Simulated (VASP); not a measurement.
```xyz
2
Lattice="1.6050 -2.7799 0.0000 1.6050 2.7799 0.0000 0.0000 0.0000 5.2100" Properties=species:S:1:pos:R:3 pbc="T T T"
Mg     1.6050     0.9266     1.3025
Mg     1.6050    -0.9266     3.9075
```

These are vdW-DF2, VASP's PBE PAW potentials (set 64) (plane waves; VASP 6.6.1) values and carry that method's errors. Run with 520 eV cut-off, 12×12×7 Γ-centred mesh, first-order Methfessel-Paxton smearing of 0.10 eV, potentials Mg.

The ions, cell shape and volume are relaxed. Give the cell that the relaxation ends in.

```xyz
2
Lattice="1.6057 -2.7812 0.0000 1.6057 2.7812 0.0000 0.0000 0.0000 5.1084" Properties=species:S:1:pos:R:3 pbc="T T T"
Mg     1.6057     0.9271     1.2771
Mg     1.6057    -0.9271     3.8313
```
Space group P6_3/mmc (194), at a tolerance of 0.03 Å.

How do energy and volume change from the first to the last step?

The energy (σ→0) changes by -2.2 meV/atom and the volume by -1.9 %, in 8 ionic steps.

The compound is Mg in the hcp structure. This run relaxes it. Symmetry was kept, so distortions that lower it aren't found.
